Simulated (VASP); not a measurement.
# EuMo (Pm-3m) in VASP: settings compared, part 2 of 3

VASP 6.6.1.

## Step 3: Optical spectrum, revPBE+D3(BJ), non-collinear spin, ferrimagnetic start, spin-orbit coupling

INCAR

```
ALGO = Normal ; CSHIFT = 0.1
EDIFF = 1E-7 ; ENCUT = 600
GGA = RE ; GGA_COMPAT = False
ISIF = 2 ; ISMEAR = 1
IVDW = 12 ; LASPH = True
LCHARG = False ; LMAXMIX = 6
LNONCOLLINEAR = True ; LOPTICS = True
LORBIT = 11 ; LORBMOM = True
LREAL = False ; LSORBIT = True
LWAVE = False ; MAGMOM = 0 0 7 0 0 -0.5
NBANDS = 118 ; NEDOS = 2000
NELM = 150 ; PREC = Accurate
SIGMA = 0.1
```

KPOINTS

```
k-points
0
Gamma
  6 6 6
```

POSCAR

```
EuMo
3.5314
    1.000014158691      0.000000000000      0.000000000000
    0.000000000000      1.000014158691      0.000000000000
    0.000000000000      0.000000000000      1.000014158691
Eu Mo
1 1
Direct
    0.5000000000      0.5000000000      0.5000000000
    0.0000000000      0.0000000000      0.0000000000
```

Potentials or basis: VASP PAW PBE potentials, release 64 (Eu_2, Mo_sv), 4f in core.

Started as:

```
> cat potpaw_PBE.64/Eu_2/POTCAR potpaw_PBE.64/Mo_sv/POTCAR > POTCAR
> mpirun -np 1 vasp_ncl > vasp.out
```

OUTCAR:

```text
EDIFF = 1E-7
   ENCUT = 600
   GGA = RE
   ISIF = 2
   ISMEAR = 1
   IVDW = 12
   LASPH = True
   LNONCOLLINEAR = True
   LORBIT = 11
   LREAL = False
   LSORBIT = True
   NELM = 150
   PREC = Accurate
 IVDW          = 12

 ion  position               nearest neighbor table
   1  0.500  0.500  0.500-   2 3.06   2 3.06   2 3.06   2 3.06   2 3.06   2 3.06   2 3.06   2 3.06

   2  0.000  0.000  0.000-   1 3.06   1 3.06   1 3.06   1 3.06   1 3.06   1 3.06   1 3.06   1 3.06

  LATTYP: Found a simple cubic cell.
 ALAT       =     3.5314500000

  Lattice vectors:

 A1 = (   3.5314500000,   0.0000000000,   0.0000000000)
 A2 = (   0.0000000000,   3.5314500000,   0.0000000000)
 A3 = (   0.0000000000,   0.0000000000,   3.5314500000)

Analysis of symmetry for initial positions (statically):
=====================================================================
 Subroutine PRICEL returns:
 Original cell was already a primitive cell.

 Routine SETGRP: Setting up the symmetry group for a
 simple cubic supercell.

 Subroutine GETGRP returns: Found 48 space group operations
 (whereof 48 operations were pure point group operations)
 out of a pool of 48 trial point group operations.

The static configuration has the point symmetry O_h .

Analysis of symmetry for dynamics (positions and initial velocities):
=====================================================================
 Subroutine PRICEL returns:
 Original cell was already a primitive cell.

 Routine SETGRP: Setting up the symmetry group for a
 simple cubic supercell.

 Subroutine GETGRP returns: Found 48 space group operations
 (whereof 48 operations were pure point group operations)
 out of a pool of 48 trial point group operations.

The dynamic configuration has the point symmetry O_h .

Analysis of structural, dynamic, and magnetic symmetry:
=====================================================================
 Subroutine PRICEL returns:
 Original cell was already a primitive cell.

[... 1528 lines left out ...]
 ----------------------------------------
  1        -0.000   0.000  -0.000
  2         0.000   0.000   0.000
 ----------------------------------------
           -0.000   0.000  -0.000

 orbital moment (z)

 # of ion     p       d       tot
 ----------------------------------------
  1        -0.018  -0.011  -0.028
  2        -0.000  -0.030  -0.030
 ----------------------------------------
           -0.018  -0.041  -0.059

 Spin-Orbit-Coupling matrix elements

 Ion:    1  E_soc:     -0.4077504
 l=   1
     0.0000000    -0.0675888    -0.0661494
    -0.0675888     0.0000000    -0.0675888
    -0.0661494    -0.0675888     0.0000000
 l=   2
     0.0000000    -0.0002050     0.0000000    -0.0002050    -0.0007195
    -0.0002050     0.0000000    -0.0004661    -0.0001739    -0.0001563
     0.0000000    -0.0004661     0.0000000    -0.0004661     0.0000000
    -0.0002050    -0.0001739    -0.0004661     0.0000000    -0.0001563
    -0.0007195    -0.0001563     0.0000000    -0.0001563     0.0000000
 l=   3
     0.0000000     0.0000000     0.0000000     0.0000000     0.0000000     0.0000000     0.0000000
     0.0000000     0.0000000     0.0000000     0.0000000     0.0000000     0.0000000     0.0000000
     0.0000000     0.0000000     0.0000000     0.0000000     0.0000000     0.0000000     0.0000000
     0.0000000     0.0000000     0.0000000     0.0000000     0.0000000     0.0000000     0.0000000
     0.0000000     0.0000000     0.0000000     0.0000000     0.0000000     0.0000000     0.0000000
     0.0000000     0.0000000     0.0000000     0.0000000     0.0000000     0.0000000     0.0000000
     0.0000000     0.0000000     0.0000000     0.0000000     0.0000000     0.0000000     0.0000000

 Ion:    2  E_soc:     -0.2072167
 l=   1
     0.0000000    -0.0302098    -0.0304267
    -0.0302098     0.0000000    -0.0302098
    -0.0304267    -0.0302098     0.0000000
 l=   2
     0.0000000    -0.0011699     0.0000000    -0.0011699    -0.0029332
    -0.0011699     0.0000000    -0.0026118    -0.0005219    -0.0008718
     0.0000000    -0.0026118     0.0000000    -0.0026118     0.0000000
    -0.0011699    -0.0005219    -0.0026118     0.0000000    -0.0008718
    -0.0029332    -0.0008718     0.0000000    -0.0008718     0.0000000
 l=   3
     0.0000000     0.0000000     0.0000000     0.0000000     0.0000000     0.0000000     0.0000000
     0.0000000     0.0000000     0.0000000     0.0000000     0.0000000     0.0000000     0.0000000
     0.0000000     0.0000000     0.0000000     0.0000000     0.0000000     0.0000000     0.0000000
     0.0000000     0.0000000     0.0000000     0.0000000     0.0000000     0.0000000     0.0000000
     0.0000000     0.0000000     0.0000000     0.0000000     0.0000000     0.0000000     0.0000000
     0.0000000     0.0000000     0.0000000     0.0000000     0.0000000     0.0000000     0.0000000
     0.0000000     0.0000000     0.0000000     0.0000000     0.0000000     0.0000000     0.0000000

 total charge

# of ion       s       p       d       tot
------------------------------------------
    1        0.563   6.717   1.272   8.552
    2        2.333   6.038   3.990  12.360
--------------------------------------------------
tot          2.896  12.755   5.261  20.912

 magnetization (x)

# of ion       s       p       d       tot
------------------------------------------
    1       -0.000   0.000  -0.000  -0.000
    2        0.000   0.000   0.000   0.000
--------------------------------------------------
tot         -0.000   0.000  -0.000   0.000

 magnetization (y)

# of ion       s       p       d       tot
------------------------------------------
    1        0.000   0.000   0.000   0.000
    2        0.000   0.000   0.000   0.000
--------------------------------------------------
tot          0.000   0.000   0.000   0.000

 magnetization (z)

# of ion       s       p       d       tot
------------------------------------------
    1       -0.023   0.270   0.193   0.441
    2        0.043   0.017   2.001   2.061
--------------------------------------------------
tot          0.021   0.288   2.194   2.502
```

OSZICAR:

```text
N       E                     dE             d eps       ncg     rms          rms(c)
DAV:   1     0.256053648117E+03    0.25605E+03   -0.69499E+03 11696   0.410E+02
DAV:   2     0.129476440889E+02   -0.24311E+03   -0.22306E+03 10408   0.177E+02
DAV:   3    -0.471218772026E+01   -0.17660E+02   -0.16792E+02 11352   0.484E+01
[... 43 lines left out ...]
DAV:  47    -0.100655458055E+02   -0.64983E-08   -0.66085E-06 10694   0.789E-03    0.596E-03
DAV:  48    -0.100655469550E+02   -0.11495E-05   -0.64579E-06 10942   0.729E-03    0.654E-03
DAV:  49    -0.100655458099E+02    0.11451E-05   -0.25754E-06 10886   0.441E-03    0.329E-03
DAV:  50    -0.100655456145E+02    0.19541E-06   -0.62793E-07 10748   0.246E-03    0.182E-03
DAV:  51    -0.100655456236E+02   -0.91482E-08   -0.20846E-07 10618   0.149E-03
   1 F= -.11929687E+02 E0= -.11929576E+02  d E =-.334185E-03  mag=     0.0000    -0.0000     2.6157
 imaginary and real dielectric function
```

Run time: 45 min. Hardware: 1 thread of Intel Xeon Platinum 8375C at 2.90GHz (Ice Lake), shared host; peak memory 0.71 GiB.

What came out:

```yaml
Free_energy: -11.9297 eV
Pressure: -3.0 GPa
Net_moment: 2.62 μB per cell
Valence_electrons_inside_the_program's_atomic_spheres: Eu 8.55; Mo 12.36
Dispersion_energy_per_atom: -0.932 eV
```

Dielectric function (mean over the directions given):
```csv
energy (eV),real part,imaginary part
0.27,-30.73,257.68
0.75,-1.33,32.53
1.22,0.40,43.65
1.76,-6.10,16.73
2.24,-0.38,12.60
2.78,-1.51,8.98
3.26,-1.05,9.94
3.80,2.29,8.57
4.28,0.43,9.29
4.75,-0.50,8.82
5.29,-4.06,6.65
5.77,-1.39,6.35
6.31,-2.09,4.20
6.79,-1.56,3.56
7.33,-2.29,3.37
7.80,-1.71,3.13
8.28,-2.20,1.99
8.82,-1.36,1.56
9.30,-0.86,1.21
9.84,-0.38,0.89
10.31,0.10,0.93
10.86,0.67,1.14
11.33,0.49,0.80
11.87,0.45,0.85
12.35,1.25,0.63
12.82,1.50,1.46
13.37,0.54,1.43
13.84,0.56,1.42
14.39,0.50,0.91
14.86,0.84,1.19
15.40,0.66,1.15
15.88,1.06,1.04
16.35,0.90,1.19
16.90,0.70,1.13
17.37,0.96,0.91
17.91,1.04,0.84
18.39,1.26,0.70
18.93,1.51,1.27
19.41,1.65,1.56
19.95,1.18,2.08
```

Moments on the atoms (μB; x, y, z):
```
Eu  0.00 0.00 0.44
Mo  0.00 0.00 2.06
```

Caveat: spectra need much finer meshes, so this one isn't converged; independent-particle spectra lack excitons; the PAW data sets were made with another functional, which shifts forces and pressure a little. The state reached can hang on the start; a lower one may exist.

(Continued in part 3 of 3.)
